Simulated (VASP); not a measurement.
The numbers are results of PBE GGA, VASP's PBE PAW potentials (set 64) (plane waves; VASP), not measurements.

VASP ran on this input.

### POSCAR
```
MnSi
1.0
  4.5171018727   0.0000000000   0.0000000000
  0.0000000000   4.5171018727   0.0000000000
  0.0000000000   0.0000000000   4.5171018727
Mn Si
4 4
direct
  0.8633521069   0.6366478931   0.3633521069
  0.3633521069   0.8633521069   0.6366478931
  0.1366478931   0.1366478931   0.1366478931
  0.6366478931   0.3633521069   0.8633521069
  0.1547783815   0.3452216185   0.6547783815
  0.6547783815   0.1547783815   0.3452216185
  0.8452216185   0.8452216185   0.8452216185
  0.3452216185   0.6547783815   0.1547783815
```

INCAR:
```
# general
SYSTEM =MnSi
PREC   =Accurate
ENCUT  =500
LREAL  =.FALSE.
LASPH  =.TRUE.

# electronic loop
EDIFF  =1E-6
NELM   =100
ALGO   =Normal
LMAXMIX=4

# smearing
ISMEAR =1
SIGMA  =0.1

# functional
GGA    =PE

# spin
ISPIN  =2
MAGMOM =4*1.1 4*-0.0

# ions
IBRION =2
NSW    =40
ISIF   =3
EDIFFG =-0.02
PSTRESS=50

# output
LWAVE  =.FALSE.
LCHARG =.FALSE.
LORBIT =10
```

### KPOINTS
```
K-points
0
gamma
  7 7 7
```

POTCAR, in this order: Mn_pv Si (PBE.64 set). Program: vasp_std.

Energy and stress use the plane-wave basis of the starting cell. The moments were started parallel, and other spin orders were not tried in this run.

Task: Predict the energy per atom (σ→0), cell moment, volume per atom, band gap (on the k-mesh).

Result: 
| Quantity | Value |
|---|---|
| energy per atom (σ→0) | -7.674 eV/atom |
| cell moment | 3.98 μB |
| band gap (on the k-mesh) | none (metal, semimetal or under 0.01 eV) |
| volume per atom | 11.26 Å³/atom |

**OSZICAR**
```
...
       N       E                     dE             d eps       ncg     rms          rms(c)
DAV:   1    -0.613944159043E+02    0.14799E-02   -0.52710E-02  5280   0.523E+00    0.104E-01
DAV:   2    -0.613954363121E+02   -0.10204E-02   -0.10379E-02  4064   0.685E-01    0.506E-02
DAV:   3    -0.613954583189E+02   -0.22007E-04   -0.28870E-04  4980   0.134E-01    0.304E-02
DAV:   4    -0.613954551927E+02    0.31262E-05   -0.17161E-05  4546   0.308E-02    0.216E-02
DAV:   5    -0.613954515394E+02    0.36533E-05   -0.72203E-06  4660   0.327E-02    0.101E-02
DAV:   6    -0.613954511400E+02    0.39946E-06   -0.21328E-06  2370   0.143E-02
   6 F= -.58583235E+02 E0= -.58583567E+02  d E =-.802181E-03  mag=     3.9793
```

The compound is MnSi in the B20 structure. This run relaxes it under an external pressure of 5 GPa. F and E0 in the last line of OSZICAR include the pressure–volume term; the energy per atom in the table doesn't. Symmetry was kept, so distortions that lower it aren't found.
